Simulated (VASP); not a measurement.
VASP runs on RbBr (space group Fm-3m) share one base input (LDA (Ceperley-Alder, Perdew-Zunger), plane waves, VASP's LDA PAW potentials (set 64)) and change the settings named in each case.

File KPOINTS:
```
kpoints
0
Gamma
  4 4 4
0 0 0
```

File POSCAR:
```
RbBr
3.464590
  0.0000000000   1.0000000000   1.0000000000
  1.0000000000   0.0000000000   1.0000000000
  1.0000000000   1.0000000000   0.0000000000
Rb Br
1 1
Cartesian
  0.0000000000   0.0000000000   0.0000000000
  1.0000000000   1.0000000000   1.0000000000
```

INCAR:
```
LASPH  =  .TRUE.
LMAXMIX  =  4   ! l cut-off of mixed one-centre charges
ALGO  =  Normal
ISMEAR  =  0   ! Gaussian
PREC  =  Accurate
SIGMA  =  0.01   ! width (eV)
LWAVE  =  .FALSE.
SYSTEM  =  RbBr
ENCUT  =  300
LCHARG  =  .FALSE.
ISIF  =  2
NELM  =  100   ! most electronic steps
EDIFF  =  1E-6
LREAL  =  .FALSE.
```

POTCAR, in this order: Rb_sv Br (LDA.64 set). Program: vasp_std.

| change | E(σ→0) (eV/atom) | pressure (GPa) | gap on the mesh (eV) |
|---|---|---|---|
| base run | -3.3360 | -1.58 | 3.88 |
| EDIFF = 1E-01 | -3.3347 | -1.77 | 3.87 |
| EDIFF = 1E-02 | -3.3358 | -1.35 | 3.89 |
| EDIFF = 1E-03 | -3.3359 | -1.21 | 3.89 |
| EDIFF = 1E-04 | -3.3360 | -1.60 | 3.88 |
| EDIFF = 1E-05 | -3.3360 | -1.58 | 3.88 |
| EDIFF = 1E-06 | -3.3360 | -1.58 | 3.88 |
| EDIFF = 1E-08 | -3.3360 | -1.58 | 3.88 |
| EDIFF = 1E-10 | -3.3360 | -1.58 | 3.88 |
| EDIFF = 1E-12 | -3.3360 | -1.58 | 3.88 |
| KPOINTS 1×1×1 Γ-centred mesh | -1.9340 | 8.06 | - |
| KPOINTS 1×1×1 Γ-centred mesh shifted by (0.5, 0.5, 0.5) | -3.7423 | -5.61 | - |
| KPOINTS 2×2×2 Γ-centred mesh | -3.2987 | -1.26 | 3.84 |
 Energies of different potentials or functionals have different zeros. At this cut-off the stress carries a Pulay error, which pulls relaxed volumes low.

The structure comes from a computed database's RbBr entry; how it stands against other phases isn't given here. The cell was not relaxed at this level, and it may have been scaled.
